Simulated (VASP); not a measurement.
# LuP (P-6m2) in VASP: further runs, part 2 of 2

VASP 6.6.1. The steps go on from the part before.

## Step 3: Relaxation of cell and atoms, PBE

INCAR

```
SYSTEM = LuP
  PREC = Accurate
  ENCUT = 600
  EDIFF = 1E-6
  ISMEAR = 0
  SIGMA = 0.05
  LREAL = .False.
  LASPH = .True.
  NELM = 100
  ALGO = Normal
  ISIF = 3
  LWAVE = .False.
  LCHARG = .False.
  GGA = PE
  IBRION = 2
  NSW = 80
  EDIFFG = -0.01
```

KPOINTS

```
Automatic mesh
0
Gamma
  10 10 10
  0 0 0
```

POSCAR

```
LuP
1.0
    3.7317519482      0.0000000000      0.0000000000
   -1.8658759741      3.2317919878      0.0000000000
    0.0000000000      0.0000000000      3.6420050150
Lu P
1 1
Direct
    0.0000000000      0.0000000000      0.0000000000
    0.6666666667      0.3333333333      0.5000000000
```

Potentials or basis: VASP PAW PBE potentials, release 64 (Lu, P).

Command:

```sh
$ cat potpaw_PBE.64/Lu/POTCAR potpaw_PBE.64/P/POTCAR > POTCAR
$ mpirun -np 1 vasp_std > vasp.out
```

OUTCAR:

```text
SYSTEM = LuP
   PREC = Accurate
   ENCUT = 600
   EDIFF = 1E-6
   ISMEAR = 0
   LREAL = .False.
   LASPH = .True.
   NELM = 100
   ISIF = 3
   GGA = PE
   IBRION = 2
   NSW = 80
   EDIFFG = -0.01

 ion  position               nearest neighbor table
   1  0.000  0.000  0.000-   2 2.82   2 2.82   2 2.82   2 2.82   2 2.82   2 2.82
   2  0.667  0.333  0.500-   1 2.82   1 2.82   1 2.82   1 2.82   1 2.82   1 2.82

  LATTYP: Found a hexagonal cell.
 ALAT       =     3.7317519482
 C/A-ratio  =     0.9759504559

  Lattice vectors:

 A1 = (   3.7317519482,   0.0000000000,   0.0000000000)
 A2 = (  -1.8658759741,   3.2317919878,   0.0000000000)
 A3 = (   0.0000000000,   0.0000000000,   3.6420050150)

Analysis of symmetry for initial positions (statically):
=====================================================================
 Subroutine PRICEL returns:
 Original cell was already a primitive cell.

 Routine SETGRP: Setting up the symmetry group for a
 hexagonal supercell.

 Subroutine GETGRP returns: Found 12 space group operations
 (whereof 12 operations were pure point group operations)
 out of a pool of 24 trial point group operations.

The static configuration has the point symmetry D_3h.

Analysis of symmetry for dynamics (positions and initial velocities):
=====================================================================
 Subroutine PRICEL returns:
 Original cell was already a primitive cell.

 Routine SETGRP: Setting up the symmetry group for a
 hexagonal supercell.

 Subroutine GETGRP returns: Found 12 space group operations
 (whereof 12 operations were pure point group operations)
 out of a pool of 24 trial point group operations.

The dynamic configuration has the point symmetry D_3h.

 Subroutine INISYM returns: Found 12 space group operations
 (whereof 12 operations are pure point group operations),
 and found     1 'primitive' translations

----------------------------------------------------------------------------------------

                                     Primitive cell

  volume of cell :      43.9235

  direct lattice vectors                    reciprocal lattice vectors
     3.731751948  0.000000000  0.000000000     0.267970651  0.154712928  0.000000000
    -1.865875974  3.231791988  0.000000000     0.000000000  0.309425855  0.000000000
     0.000000000  0.000000000  3.642005015     0.000000000  0.000000000  0.274574032

  length of vectors
     3.731751948  3.731751948  3.642005015     0.309425855  0.309425855  0.274574032

  position of ions in fractional coordinates (direct lattice)
     0.000000000  0.000000000  0.000000000
     0.666666667  0.333333333  0.500000000

  ion indices of the primitive-cell ions
   primitive index   ion index
                 1           1
                 2           2

----------------------------------------------------------------------------------------

 KPOINTS: Automatic mesh

Automatic generation of k-mesh.
 Grid dimensions read from file:
 generate k-points for:   10   10   10

 Generating k-lattice:
[... 54 lines left out ...]
   ISTART =      0    job   : 0-new  1-cont  2-samecut
   ICHARG =      2    charge: 1-file 2-atom 10-const
   ISPIN  =      1    spin polarized calculation?
   LNONCOLLINEAR =      F non collinear calculations
   LSORBIT =      F    spin-orbit coupling
   LASPH  =      T    aspherical Exc in radial PAW
   ENCUT  =  600.0 eV  44.10 Ry    6.64 a.u.   7.45  7.45  7.27*2*pi/ulx,y,z
   NELM   =    100;   NELMIN=  2; NELMDL= -5     # of ELM steps
   EDIFF  = 0.1E-05   stopping-criterion for ELM
   LREAL  =      F    real-space projection
   EDIFFG = -.1E-01   stopping-criterion for IOM
   NSW    =     80    number of steps for IOM
   IBRION =      2    ionic relax: 0-MD 1-quasi-New 2-CG
   NFREE  =      1    steps in history (QN), initial steepest desc. (CG)
   ISIF   =      3    stress and relaxation
   ISYM   =      2    0-nonsym 1-usesym 2-fastsym
   POTIM  = 0.5000    time-step for ionic-motion
   TEBEG  =    0.0;   TEEND  =   0.0 temperature during run
   PSTRESS=    0.0 pullay stress
   NELECT =      30.0000    total number of electrons
   NUPDOWN=      -1.0000    fix difference up-down
   EMIN   =  10.00;   EMAX   =-10.00  energy-range for DOS
   EFERMI =   0.00;   METHOD = LEGACY
   ISMEAR =     0;   SIGMA  =   0.05  broadening in eV -4-tet -1-fermi 0-gaus
   EFERMI_NEDOS =   21; number of points for ismear=-14 and -15
   IALGO  =     38    algorithm
   IMIX   =      4    mixing-type and parameters
     AMIX     =   0.40;   BMIX     =  1.00
     AMIX_MAG =   1.60;   BMIX_MAG =  1.00
  volume/ion in A,a.u.               =      21.96       148.21
  Fermi-wavevector in a.u.,A,eV,Ry     =   1.441727  2.724469 28.280751  2.078577
  Thomas-Fermi vector in A             =   2.560327
   LORBIT       =      0    0 simple, 1 ext, 2 COOP (PROOUT), +10 PAW based schemes
   GGA     = PE    functional components
   LHFCALC =     F    Hartree Fock is set to
   AEXX    =    0.0000 exact exchange contribution
   IVDW    =     0    specifies the selected vdW correction
   LEPSILON=     F    determine dielectric tensor
   LRPA    =     F    only Hartree local field effects (RPA)
 conjugate gradient relaxation of ions
 non-spin polarized calculation
 Gauss-broadening in eV      SIGMA  =   0.05
  energy-cutoff  :      600.00
  volume of cell :       43.92
 maximum number of plane-waves:      1497
 NGX is ok and might be reduce to    30
   NGX = 15   NGY = 15   NGZ = 15

--------------------------------------- Ionic step        1  -------------------------------------------

 number of electron      30.0000000 magnetization

 Free energy of the ion-electron system (eV)
  ---------------------------------------------------
  ext. energy  EPLUGINS =         0.00000000
  ---------------------------------------------------
  free energy    TOTEN  =       -12.26134962 eV

  energy without entropy =      -12.26112142  energy(sigma->0) =      -12.26123552

------------------------ aborting loop because EDIFF is reached ----------------------------------------

  FORCE on cell =-STRESS in cart. coord.  units (eV):
  Direction    XX          YY          ZZ          XY          YZ          ZX
  --------------------------------------------------------------------------------------
  -------------------------------------------------------------------------------------
  Total        0.9530132      0.9530132     -2.3828000      0.0000000      0.0000000      0.0000000
  in kB       34.7626436     34.7626436    -86.9163454      0.0000000      0.0000000      0.0000000
  external PRESSURE =      -5.7970194 kB  Pullay stress =       0.0000000 kB
[... 89 lines left out ...]
  FREE ENERGIE OF THE ION-ELECTRON SYSTEM (eV)
  ---------------------------------------------------
  free  energy   TOTEN  =       -12.3371229090 eV

  energy  without entropy=      -12.3369133812  energy(sigma->0) =      -12.33701815

[... ionic steps 4 to 11 ...]

--------------------------------------- Ionic step       12  -------------------------------------------

 number of electron      30.0000007 magnetization

------------------------ aborting loop because EDIFF is reached ----------------------------------------
[... 67 lines left out ...]
--------------------------------------- Ionic step       14  -------------------------------------------

 number of electron      30.0000007 magnetization

 Free energy of the ion-electron system (eV)
  ---------------------------------------------------
  ext. energy  EPLUGINS =         0.00000000
  ---------------------------------------------------
  free energy    TOTEN  =       -12.33941296 eV

  energy without entropy =      -12.33919546  energy(sigma->0) =      -12.33930421

 E-fermi :   4.1242     XC(G=0): -10.6842

 val. band max:        4.1211337566   @ k =   0.2000   0.0000   0.0000
 cond. band min:       4.2162245532   @ k =   0.1000   0.1000   0.0000
 fundamental gap:      0.0950907967
 Fermi energy:         4.1241898952

 k-point     1 :       0.0000    0.0000    0.0000
  band No.  band energies     occupation
      1     -51.9521      2.00000
      2     -22.6295      2.00000
      3     -22.6295      2.00000
      4     -22.4292      2.00000
      5      -6.9929      2.00000
      6      -0.7365      2.00000
[... 505 lines left out ...]
      6      -0.7601      2.00000
[... 11 lines left out ...]
     18       8.3664      0.00000
     19       9.2044      0.00000

 [... further k-points ...]

------------------------ aborting loop because EDIFF is reached ----------------------------------------

  FORCE on cell =-STRESS in cart. coord.  units (eV):
  Direction    XX          YY          ZZ          XY          YZ          ZX
  --------------------------------------------------------------------------------------
  -------------------------------------------------------------------------------------
  Total       -0.0154158     -0.0154158      0.0195343      0.0000000     -0.0000000      0.0000000
  in kB       -0.5606467     -0.5606467      0.7104302      0.0000000     -0.0000000      0.0000000
  external PRESSURE =      -0.1369544 kB  Pullay stress =       0.0000000 kB
[... 17 lines left out ...]
  FREE ENERGIE OF THE ION-ELECTRON SYSTEM (eV)
  ---------------------------------------------------
  free  energy   TOTEN  =       -12.3394129558 eV

  energy  without entropy=      -12.3391954552  energy(sigma->0) =      -12.33930421

 reached required accuracy - stopping structural energy minimisation
```

OSZICAR:

```text
N       E                     dE             d eps       ncg     rms          rms(c)
DAV:   1     0.147937180475E+03    0.14794E+03   -0.13756E+04  3919   0.551E+03
DAV:   2     0.205844587208E-01   -0.14792E+03   -0.14343E+03  3278   0.479E+02
[... 120 lines left out ...]
  13 F= -.12339413E+02 E0= -.12339304E+02  d E =-.153010E-05
       N       E                     dE             d eps       ncg     rms          rms(c)
DAV:   1    -0.123394191191E+02   -0.54092E-05   -0.61718E-05  6355   0.204E-01    0.182E-02
DAV:   2    -0.123394138823E+02    0.52367E-05   -0.14369E-05  5623   0.949E-02    0.685E-03
DAV:   3    -0.123394128505E+02    0.10318E-05   -0.29458E-06  4187   0.169E-02    0.126E-03
DAV:   4    -0.123394129558E+02   -0.10523E-06   -0.82928E-07  2133   0.127E-02
  14 F= -.12339413E+02 E0= -.12339304E+02  d E =-.150717E-05
```

Run time: 8.4 min. Hardware: 1 thread of Intel Xeon Platinum 8488C (Sapphire Rapids), shared host; peak memory 0.27 GiB.

What came out:

* Free energy: -12.3394 eV
* Relaxed volume: 22.03 Å³/atom
* Relaxed cell: a = 3.824 Å, b = 3.824 Å, c = 3.478 Å, α = 90.00°, β = 90.00°, γ = 120.00°
* Space group after relaxing (to 0.1 Å): P-6m2 (No. 187)
* Energy gained by relaxing: 39.0 meV/atom
* Ionic steps: 14
* Pressure after relaxing: 0.0 GPa
* Band gap on the k mesh: zero (bands 15 and 16 overlap by 0.28 eV)

Step by step:
```csv
step,energy change (eV),largest force (eV/Å),pressure (GPa),volume (Å³)
1,0.0000,0.0000,-0.58,43.92
2,-0.0717,0.0000,1.56,43.32
3,-0.0758,0.0000,1.37,43.44
4,-0.0766,0.0000,-0.84,44.55
5,-0.0781,0.0000,0.05,44.02
6,-0.0781,0.0000,0.05,44.04
7,-0.0777,0.0000,-0.31,44.29
8,-0.0781,0.0000,-0.12,44.06
9,-0.0780,0.0000,0.08,43.97
10,-0.0781,0.0000,0.15,44.00
11,-0.0781,0.0000,0.10,44.03
12,-0.0781,0.0000,0.04,44.05
13,-0.0781,0.0000,-0.04,44.06
14,-0.0781,0.0000,-0.01,44.05
```

Final structure:
```
CELL_PARAMETERS angstrom
3.82434 0.00000 0.00000
-1.91217 3.31197 0.00000
0.00000 0.00000 3.47811
ATOMIC_POSITIONS crystal
Lu 0.00000 0.00000 0.00000
P 0.66667 0.33333 0.50000
```

Caveat: semilocal functionals underestimate gaps, and a narrow one can read as zero; spin-orbit coupling is left out, which moves the levels of the heavy elements.

The gap in the log of VASP goes by the Fermi energy; the results here count the filled bands.